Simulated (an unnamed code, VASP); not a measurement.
# Cross-check of Mo (Mo wire along [100], 3 atoms a period) between VASP and the unnamed code, part 2 of 2

One calculation is typed for both programs; each brings its own data sets. How far apart do they land? Of the first pair: The structure shown is the start of the unnamed-code relaxation below; VASP solves that cell, so the two are compared at the walk's first step.

VASP 6.6.1 and the unnamed code.

So far: Set-up; the unnamed code: relaxation, PBE; VASP: single point, PBE, start cell, pair 1.

## Step 3: VASP: single point, PBE, start cell, pair 1 (continued)

Level of this step: PBE; plane waves and PAW (Mo_sv) (VASP).

Numbers of over 12 decimals in the logs are rounded to 6 here.

OUTCAR, selected parts (step 3):

```text
ion  position               nearest neighbor table
   1  0.500  0.406  0.000-   2 2.74   3 2.74   2 2.74   3 2.74
   2  0.341  0.594  0.500-   1 2.74   1 2.74   3 3.16
   3  0.659  0.594  0.500-   1 2.74   1 2.74   2 3.16

  LATTYP: Found a simple orthorhombic cell.
 ALAT       =     3.1600000000
 B/A-ratio  =     2.6518987342
 C/A-ratio  =     3.1518987342

 Subroutine GETGRP returns: Found  4 space group operations
 (whereof  4 operations were pure point group operations)

The static configuration has the point symmetry C_2v.

 Found     14 irreducible k-points:

   k-points           NKPTS =     14   k-points in BZ     NKDIM =     14   number of bands    NBANDS=     27

   dimension x,y,z NGX =    70 NGY =   56 NGZ =   24
   dimension x,y,z NGXF=   140 NGYF=  112 NGZF=   48

   ENCUT  =  400.0 eV  29.40 Ry    5.42 a.u.  16.24 13.67  5.15*2*pi/ulx,y,z

   NELECT =      42.0000    total number of electrons

 k-points in reciprocal lattice and weights: Automatic mesh
   0.00000000  0.00000000  0.00000000       0.038
   0.00000000  0.00000000  0.03846154       0.077
   0.00000000  0.00000000  0.07692308       0.077
   0.00000000  0.00000000  0.11538462       0.077
   0.00000000  0.00000000  0.15384615       0.077
   0.00000000  0.00000000  0.19230769       0.077
   0.00000000  0.00000000  0.23076923       0.077
   0.00000000  0.00000000  0.26923077       0.077
   0.00000000  0.00000000  0.30769231       0.077
[...]
0.00000000  0.00000000  0.46153846       0.077
   0.00000000  0.00000000  0.50000000       0.038

 average (electrostatic) potential at core
       1 -82.5640       2 -82.3746       3 -82.3746

 E-fermi :  -0.7518

 k-point     1 :       0.0000    0.0000    0.0000
  band No.  band energies     occupation
    ...
     17      -1.5694      2.00000
     18      -1.5379      2.00000
     19      -1.2622      1.99993
     20      -1.2561      1.99992
     21      -1.0418      1.99397
     22      -0.6395      0.19160
     23      -0.3240      0.00038
     24      -0.3018      0.00025
     25      -0.1341      0.00001
     26       0.1798      0.00000
    ...

 k-point     2 :       0.0000    0.0000    0.0385
  band No.  band energies     occupation
    ...
     17      -1.6093      2.00000
     18      -1.5426      2.00000
     19      -1.4356      2.00000
     20      -1.1416      1.99918
     21      -0.9966      1.98518
     22      -0.5913      0.07769
     23      -0.3215      0.00037
     24      -0.2997      0.00024
     25      -0.1877      0.00003
     26       0.1931      0.00000
    ...

 k-point     3 :       0.0000    0.0000    0.0769
  band No.  band energies     occupation
    ...
     17      -1.7370      2.00000
     18      -1.6305      2.00000
     19      -1.5146      2.00000
     20      -1.0933      1.99784
     21      -0.8950      1.89227
     22      -0.5429      0.03024
     23      -0.3297      0.00043
     24      -0.2931      0.00021
     25      -0.1994      0.00003
     26       0.2315      0.00000
    ...

  Total      -12.8861936     -8.2643996    -14.5978087      0.0000000      0.0000000      0.0000000
  in kB      -78.2789147    -50.2032060    -88.6763503      0.0000000      0.0000000      0.0000000
  external PRESSURE =     -72.3861570 kB  Pullay stress =       0.0000000 kB

  energy-cutoff  :      400.00
  volume of cell :      263.75
      direct lattice vectors                 reciprocal lattice vectors
     9.960000000  0.000000000  0.000000000     0.100401606  0.000000000  0.000000000
     0.000000000  8.380000000  0.000000000     0.000000000  0.119331742  0.000000000
     0.000000000  0.000000000  3.160000000     0.000000000  0.000000000  0.316455696

 POSITION                                       TOTAL-FORCE (eV/Angst)
 -----------------------------------------------------------------------------------
      4.98000      3.40000      0.00000         0.000000      4.734807      0.000000
      3.40000      4.98000      1.58000         3.969795     -2.367404      0.000000
      6.56000      4.98000      1.58000        -3.969795     -2.367404     -0.000000
 -----------------------------------------------------------------------------------
    total drift:                                0.000000      0.000030      0.000000

  FREE ENERGIE OF THE ION-ELECTRON SYSTEM (eV)
  ---------------------------------------------------
  free  energy   TOTEN  =       -21.9412305541 eV

  energy  without entropy=      -21.8857105280  energy(sigma->0) =      -21.91347054

 total charge
# of ion       s       p       d       tot
------------------------------------------
    1        2.341   6.057   3.812  12.209
    2        2.326   6.003   3.830  12.159
    3        2.326   6.003   3.830  12.159
--------------------------------------------------
tot          6.992  18.063  11.471  36.527

[... 3 further parts left out ...]
```

## Step 4: Differences

Known differences besides the potentials themselves: the cutoff is 420 eV in the unnamed code and 400 eV in VASP. Total energies have different zeros and are not compared.

Forces (eV/Å; atoms numbered as in POSCAR):

| atom | unnamed code x, y, z | VASP x, y, z |
| --- | --- | --- |
| Mo1 | 0.000, 4.751, 0.000 | 0.000, 4.735, 0.000 |
| Mo2 | 3.976, -2.376, 0.000 | 3.970, -2.367, 0.000 |
| Mo3 | -3.976, -2.376, 0.000 | -3.970, -2.367, 0.000 |

The forces differ by 7.3 meV/Å r.m.s., which is 0.3 % of the r.m.s. force of 2.690 eV/Å (both taken over all components).

## Step 5: unnamed code: relaxation, PBE

This run makes the geometry at which the two programs are then compared. The cell compared in this pair holds 209.82 Å³, against 263.75 Å³ for the pair before.

The structure compared here is the end of the unnamed-code relaxation.

This is the run of step 2 again, met here at its other cell.

## Step 6: VASP: single point, PBE, cell relaxed in part, pair 2

The same cell, functional, mesh and smearing now go to VASP, with its own data sets.

Contents of INCAR:

```
SYSTEM = Mo
PREC = Accurate
ENCUT = 500
EDIFF = 1E-06
NELM = 120
ISMEAR = -1
SIGMA = 0.05
LREAL = .FALSE.
ALGO = Normal
GGA = PE
NBANDS = 27
LASPH = .TRUE.
LORBIT = 11
LWAVE = .FALSE.
LCHARG = .FALSE.
ISIF = 2
GGA_COMPAT = .FALSE.
```

Contents of POSCAR:

```
Mo
1.0
    9.9600000000      0.0000000000      0.0000000000
    0.0000000000      8.3800000000      0.0000000000
    0.0000000000      0.0000000000      2.5138620678
Mo
3
Direct
    0.5000000000      0.3736773923      0.0000000000
    0.3780566689      0.6102973419      0.5000000000
    0.6219433311      0.6102973419      0.5000000000
```

Contents of KPOINTS:

```
Automatic mesh
0
Gamma
1 1 26
0 0 0
```

The projector-augmented-wave data sets are Mo_sv (PBE family, release 64).

Started as:

```
> mpirun -np 1 vasp_std
```

What it wrote:

```text
[... set-up lines as in an earlier step ...]
 entering main loop
       N       E                     dE             d eps       ncg     rms          rms(c)
DAV:   1     0.314251531091E+03    0.31425E+03   -0.25817E+04  1100   0.127E+03
DAV:   2    -0.160036247055E+02   -0.33026E+03   -0.32516E+03   927   0.352E+02
DAV:   3    -0.280590571768E+02   -0.12055E+02   -0.11553E+02   980   0.558E+01
DAV:   4    -0.284252813382E+02   -0.36622E+00   -0.35844E+00  1056   0.758E+00
[...]
DAV:  16    -0.251138671140E+02   -0.39921E-05   -0.76580E-06   767   0.113E-02    0.356E-03
DAV:  17    -0.251138719300E+02   -0.48160E-05   -0.31861E-06   646   0.829E-03    0.141E-03
DAV:  18    -0.251138726148E+02   -0.68480E-06   -0.48000E-07   570   0.264E-03
   1 F= -.25113873E+02 E0= -.25096354E+02  d E =-.350371E-01
```

Hardware: 1 MPI rank of Intel Xeon 6975P-C (Granite Rapids), shared host.

Parts of OUTCAR (step 6):

```text
  Total        0.1369503     -0.0703081      0.2313819      0.0000000      0.0000000      0.0000000
  in kB        1.0457523     -0.5368723      1.7668315      0.0000000      0.0000000      0.0000000
  external PRESSURE =       0.7585705 kB  Pullay stress =       0.0000000 kB

 POSITION                                       TOTAL-FORCE (eV/Angst)
 -----------------------------------------------------------------------------------
      4.98000      3.13142      0.00000         0.000000     -0.048123      0.000000
      3.76544      5.11429      1.25693        -0.066451      0.024062      0.000000
      6.19456      5.11429      1.25693         0.066451      0.024062     -0.000000
 -----------------------------------------------------------------------------------
    total drift:                                0.000000      0.000300     -0.000000

  FREE ENERGIE OF THE ION-ELECTRON SYSTEM (eV)
  ---------------------------------------------------
  free  energy   TOTEN  =       -25.1138726148 eV

  energy  without entropy=      -25.0788355071  energy(sigma->0) =      -25.09635406

[... 1 part as in an earlier step ...]

[... 2 further parts left out ...]
[key lines of the parts left out:]
E-fermi :  -0.3067
```

## Step 7: Side by side

What differs besides the data sets and the points named for the pairs above, as far as they apply: the cutoff is 420 eV in the unnamed code and 500 eV in VASP; the unnamed code's pressure holds a Pulay correction, VASP's none. Total energies have different zeros and are not compared.

Compared:

| quantity | unnamed code | VASP | difference |
| --- | --- | --- | --- |
| pressure (GPa) | -0.04 | 0.08 | -0.12 |

Forces (eV/Å; atoms numbered as in POSCAR):

| atom | unnamed code x, y, z | VASP x, y, z |
| --- | --- | --- |
| Mo1 | 0.000, 0.000, 0.000 | 0.000, -0.048, 0.000 |
| Mo2 | -0.003, 0.000, 0.000 | -0.066, 0.024, 0.000 |
| Mo3 | 0.003, 0.000, 0.000 | 0.066, 0.024, 0.000 |

The forces differ by 36 meV/Å r.m.s., where the r.m.s. force is 0.001 eV/Å in the unnamed code and 0.037 eV/Å in VASP: the atoms lie near their places of rest in the unnamed code, so a percentage would say little (all taken over all components).

## Step 8: Outcome

```yaml
r_m_s_force_difference_single_point_pbe_start_cell_pair_1: 0.27 % of the r.m.s. force
r_m_s_force_difference_single_point_pbe_cell_relaxed_in_part_pair_2: 36 meV/Å
```

What this shows: The r.m.s. force difference is 36 meV/Å (single point, PBE, cell relaxed in part, pair 2), beyond the 12 meV/Å picked in this series as the mark of a large difference. What causes the difference of the single point, PBE, cell relaxed in part, pair 2 pair stays open here. How closely two codes agree says nothing of how well the functional describes the real material.

[Lines on the potential files, build, host, timing and source positions are cut from VASP's logs without a mark.]

[Logs are printed without paths, hosts, clocks, repeated set-up lines and the standing remarks that a program may print on its own settings, such as how far it seeks lower states.]

[Hosts, paths, dates, database ids (printed as entryN), source tags and the programs' standing remarks are cut or masked in the printed files.]

[VASP runs that did not converge can be left out without a line of their own.]
